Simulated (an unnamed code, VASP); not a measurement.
# Te2Mo: VASP beside the unnamed code, part 2 of 2

One calculation is typed for both programs; each brings its own data sets. How far apart do they land? The cell is taken from a series of runs on this material, whose earlier steps may have relaxed, scaled, displaced or heated it; both programs get it as it stands.

VASP 6.6.1 and the unnamed code.

So far: Starting point; VASP: zone-centre phonons, PBEsol.

**3. The unnamed code: zone-centre phonons, PBEsol**

Level of this step: the unnamed code beside VASP: Kohn-Sham DFT, plane waves, PBEsol (unnamed code).

The unnamed code runs on its PAW soft_1 files.

The same cell, functional, mesh and smearing now go to the unnamed code, which takes its cutoff from its data sets.

Input file input.yaml:

```yaml
crystal:
  lattice:
    - [3.5667869402, 0.0, 0.0]
    - [-1.7833934701, 2.9701231731, 0.0]
    - [0.0, 0.0, 30.424]
  atoms:
    - { symbol: Mo, position: [0.0, 0.0, 0.328687878] }
    - { symbol: Te, position: [0.3373961525, 0.6747923049, 0.3889226168] }
    - { symbol: Te, position: [0.6626038475, 0.3252076951, 0.2684531392] }
  periodic: [true, true, false]
kpoints:
  mp_grid: { grid: [15, 15, 1] }
hamiltonian:
  xc: pbesol
  pseudopotentials: { kind: paw, paw: { folder: soft_1 }, xc_functional: pbe }
scf:
  occupations: { method: methfessel_paxton, width: 0.2 }
output:
  eigenvalues: true
phonons:
  method: dfpt
```

Run with:

```sh
$ dft run input.yaml --threads 4 --pin off --max-ram 16384MiB --backend cpu --events-out ev --progress --plain --runs-dir out
```

Numbers of over 12 decimals in the logs are rounded to 6 here.

Log:

```text
Warning: crystal.symmetry: narrowed to the stabiliser of the run's FFT grids — unitary ops 4 → 2. A phonons.method: dfpt run fills in the rows of the dynamical matrix that it does not solve by its symmetry operations, which is exact only for operations that map its FFT grids onto themselves: filled in by any other, the frequencies could depend on the order in which like atoms are typed, or, by more than the grids' own error, on where the crystal sits among the grids' points. Excluded: 2 operations. The run can therefore solve more perturbations, solve them on more k-points, or both, and cost more. [rest of the remark cut]
Engine: dft, aarch64-unknown-linux-gnu
Pseudopotentials: kind: paw
Pseudopotential: Mo, paw, valence charge 14, recommended cutoff 420 eV (normal), soft_1/Mo.paw
Pseudopotential: Te, paw, valence charge 16, recommended cutoff 420 eV (normal), soft_1/Te.paw
Functional definition: PBEsol
  exchange = pbesol_x
  correlation = pbesol_c
Crystal: 3 atoms, lattice volume = 322.306 Å³
Basis set: ecut = 420 eV, 6257 PW (Γ), exchange–correlation on 48×48×432 points (8 copies of the dense FFT grid, shifted against one another)
Bands: 28, of which v1, the nominal top of the filled ones, is band 23 counted from 1 (22 counted from 0)
Symmetry: 4 space group operations
k-points: 64 of 225 (irreducible under 2 space group operations, time reversal used)
Non-local potential: Mo, projectors of the file, l = 0: 3, l = 1: 2, l = 2: 2, l = 3: 1
Non-local potential: Te, projectors of the file, l = 0: 2, l = 1: 2, l = 2: 2, l = 3: 1
PAW form: soft (Blöchl's): semilocal exchange-correlation on the pseudo side does not see the compensation charge
PAW frozen core: Mo, regenerated for the run's functional, and the local potential with it (the file was generated under x = pbe(κ = 0.804, μ = 0.219515), c = pbe(β = 0.066725))
PAW frozen core: Te, regenerated for the run's functional, and the local potential with it (the file was generated under x = pbe(κ = 0.804, μ = 0.219515), c = pbe(β = 0.066725))
PAW one-centre angular grid: Mo, 590 points (default); XC on 64 Gauss nodes
PAW one-centre angular grid: Te, 590 points (default); XC on 64 Gauss nodes
Initial density: superposition of atomic densities (neutral atoms: chi_scale 0, normalization atom)
Initial wavefunctions: pseudopotential atomic-orbital guess
Functional: x = pbesol(κ = 0.804, μ = 0.123457), c = pbesol(β = 0.046)
SCF iter   1: F=—  HF=-18701.668813 eV  |F-HF|=—  |Δ(HF+E_count)|=         —  Δρ=2.40e-2  dr2=2.56e0  ethr=3.10e-3  ⟨swp⟩=15.3  Hψ=13656  notcnv=0
preconditioner: auto → LDOS  [metal: Δε(μ)=0.022 eV  Ē_g=7.639 eV  σ=0.200 eV  W_gap=0.09  n_scr=18 (ndim 8)  ℏωp=8.8 eV  f_vac=0.737  D(μ)=1.18/eV (n_scr^D=6)  β→1.0]
SCF iter   2: F=—  HF=-18701.343742 eV  |F-HF|=—  |Δ(HF+E_count)|=   3.25e-1  S|Δr|=    0.00e0  Δρ=1.92e-2  dr2=1.60e0  ethr=3.10e-3  ⟨swp⟩=4.1  Hψ=4998  notcnv=0
SCF iter   3: F=—  HF=-18700.949001 eV  |F-HF|=—  |Δ(HF+E_count)|=   3.95e-1  S|Δr|=    0.00e0  Δρ=3.60e-3  dr2=6.64e-2  ethr=3.10e-3  ⟨swp⟩=4.1  Hψ=4734  notcnv=0  defer=1
SCF iter   4: F=—  HF=-18700.936645 eV  |F-HF|=—  |Δ(HF+E_count)|=   1.24e-2  S|Δr|=    0.00e0  Δρ=6.23e-4  dr2=1.66e-3  ethr=1.44e-4  ⟨swp⟩=3.3  Hψ=3627  notcnv=0  defer=3
SCF iter   5: F=—  HF=-18700.936293 eV  |F-HF|=—  |Δ(HF+E_count)|=   3.52e-4  S|Δr|=    0.00e0  Δρ=2.21e-4  dr2=3.75e-4  ethr=3.61e-6  ⟨swp⟩=4.0  Hψ=4604  notcnv=0  defer=3
SCF iter   6: F=—  HF=-18700.936276 eV  |F-HF|=—  |Δ(HF+E_count)|=   1.72e-5  S|Δr|=    0.00e0  Δρ=5.25e-5  dr2=6.88e-6  ethr=8.16e-7  ⟨swp⟩=3.4  Hψ=3471  notcnv=0  defer=3
SCF iter   7: F=—  HF=-18700.936284 eV  |F-HF|=—  |Δ(HF+E_count)|=   7.69e-6  S|Δr|=    0.00e0  Δρ=1.19e-5  dr2=4.18e-7  ethr=1.50e-8  ⟨swp⟩=3.9  Hψ=4251  notcnv=0  defer=3
SCF iter   8: F=—  HF=-18700.936373 eV  |F-HF|=—  |Δ(HF+E_count)|=   8.98e-5  S|Δr|=    0.00e0  Δρ=2.28e-6  dr2=1.50e-8  ethr=9.09e-10  ⟨swp⟩=4.1  Hψ=4399  notcnv=0  defer=3
SCF iter   9: F=—  HF=-18700.936374 eV  |F-HF|=—  |Δ(HF+E_count)|=   4.56e-8  S|Δr|=    0.00e0  Δρ=5.83e-7  dr2=2.03e-9  ethr=3.27e-11  ⟨swp⟩=3.2  Hψ=3984  notcnv=0  defer=3
SCF iter  10: F=—  HF=-18700.936374 eV  |F-HF|=—  |Δ(HF+E_count)|=   4.54e-9  S|Δr|=    0.00e0  Δρ=1.65e-7  dr2=1.16e-10  ethr=4.41e-12  ⟨swp⟩=3.5  Hψ=4088  notcnv=0  defer=3
SCF iter  11: F=-18700.936374 eV  HF=-18700.936374 eV  |F-HF|=1.67e-10  |Δ(HF+E_count)|=   1.55e-9  S|Δr|=    0.00e0  Δρ=4.61e-8  dr2=7.42e-12  ethr=1.00e-12  ⟨swp⟩=17.8  Hψ=15359  notcnv=0
SCF 1 converged in 11 iterations: F = -18700.936374 eV  dr2 = 7.42e-12
  greatest PAW one-centre occupation: 0.998 electrons in one spin orbital (limit 2), on the Mo atom at site 0 (counted from 0), in its partial waves of l = 0
DFPT response loops at Γ: preconditioner auto → none (partly filled bands, converged f_vac=0.743); β = 0.50; Broyden in place of MSR1
SCF converged after 11 iterations
Stability not checked: this state was not tested for a lower state beside it, because cold or Methfessel-Paxton smearing, or corrected tetrahedra, fill the levels in a way that the test cannot read (fill_not_monotonic; see scf.lower_state_search)
Free energy (F): -18700.936374 eV
Harris-Foulkes:  -18700.936374 eV  (|F-HF|=1.67e-10)
Internal energy: -18700.939174 eV  (E = F + TS)
E sigma→0 (E₀):  -18700.937074 eV
Entropy (-TS):   0.002800 eV (0.933 meV/atom)
Fermi energy:    -4.250724 eV
--- Per-component energies (eV) ---
  E_band       = -1363.904497
  E_kinetic    = 767.935989
  E_local      = -107838.143156  (includes V_loc(G=0)·N_el)
  E_nonlocal   = 289.006951
  E_hartree    = 53397.611263
  E_xc         = -417.904067
  E_vxc        = -422.574331  (∫ρ·V_xc dr)
  E_paw        = -12342.902084  (= ΣΔE_a)
  E_vpaw       = -955.352431  (= ΣTr[D̂ρ^β])
  E_aug_tail   = 0.000219  (compensation charges beyond the density's cutoff)
  E_ewald      = 47442.496790
  E_core_change = 0.958922  (= ΣΔE_core)
  E_smearing   = 0.002800  (= −TS)
  E_closure    = -0.000000  (closes the sum)
  Σ components = -18700.936374   (vs F -18700.936374, Δ=0.00e0)
--- Band table (eV; the first three rows and the last of 64) ---
  k-point 0: bands = [... 19 lower, -6.6930, -5.5683, -5.2279, -4.9477, -3.0644, -2.7154, -0.7371, -0.6707, ... 1 higher]
  k-point 1: bands = [... 19 lower, -6.4501, -5.5815, -5.3274, -5.0461, -3.0344, -3.0294, -1.0114 (-1.0114°), -0.8624, ... 1 higher]
  k-point 2: bands = [... 19 lower, -6.2942, -5.7787, -5.5397, -5.2595, -3.5417, -3.0232, -1.8231, -1.1088, ... 1 higher]
  k-point 63: bands = [... 19 lower, -7.8092, -7.5870, -6.7253, -4.4835, -4.1338, -3.3746, -2.8842, -1.2787, ... 1 higher]
  ° read free of the cell's end (the report's vacuum.weakly_bound_levels)
--- Phonons (Γ-DFPT): 9 representative perturbations + reference, on 64 of 225 k-points (Σ response iterations 38) ---
  ASR residual: 9.293e-5 → 0.000e0 eV/Å²; symmetrization residual: 6.746e-5 eV/Å²
  The last average, over the group as it would stand without the narrowing to the FFT grids, took up to 1.268e-5 eV/Å² of the zone centre's force constants
  ASR residual per site (eV/Å²): 9.29e-5 8.83e-5 8.60e-5
  Γ frequencies (cm⁻¹): 0.00 0.00 0.00 111.30 113.30 159.90 167.59 178.71 251.21
  non-analytic LO–TO correction: not included (Born effective charges unavailable; polar crystals: no LO–TO splitting at Γ)
```

The job ended after 3 min (4 threads of Arm Neoverse V1, shared host; peak memory 2.1 GiB).

**4. Comparison**

Known differences besides the potentials themselves: the unnamed code cuts the interaction across the vacuum, VASP repeats the sheet without a dipole correction; the data sets hold 46 valence electrons in the unnamed code (on its PAW soft_1 files) and 26 in VASP; the cutoff is 420 eV in the unnamed code and 500 eV in VASP; the unnamed code makes its cores anew for this functional, VASP keeps those of its PBE data sets. Total energies have different zeros and are not compared.

Both answers:

```tsv
quantity	unnamed code	VASP	difference
optical mode 1 (cm⁻¹)	111.3	111.4	-0.09 %
optical mode 2 (cm⁻¹)	113.3	113.4	-0.07 %
optical mode 3 (cm⁻¹)	159.9	160.4	-0.30 %
optical mode 4 (cm⁻¹)	167.6	167.5	+0.06 %
optical mode 5 (cm⁻¹)	178.7	178.7	-0.01 %
optical mode 6 (cm⁻¹)	251.2	252.4	-0.49 %
```

Modes are paired by rising frequency, not by their patterns, so a pair may set unlike modes beside each other; they are those without the splitting of longitudinal modes. Where the cell holds vacuum, a pressure given here is an average over it and none of the material.

**5. Results**

```json
{
  "r.m.s. difference of the optical zone-centre modes, each program's sorted by frequency (zone-centre phonons, PBEsol)": "0.54 cm⁻¹"
}
```

What this shows: The r.m.s. difference of the optical zone-centre modes, each program's sorted by frequency is 0.54 cm⁻¹ (zone-centre phonons, PBEsol). The data sets hold unlike numbers of valence electrons (46 in the unnamed code and 26 in VASP), so part of the differences may come from the potentials. How closely two codes agree says nothing of how well the functional describes the real material.

[Lines on the potential files, build, host, timing and source positions are cut from VASP's logs without a mark.]

[Logs are printed without paths, hosts, clocks, repeated set-up lines and the standing remarks that a program may print on its own settings, such as how far it seeks lower states.]

[Hosts, paths, dates, database ids (printed as entryN), source tags and the programs' standing remarks are cut or masked in the printed files.]

[VASP runs that did not converge can be left out without a line of their own.]
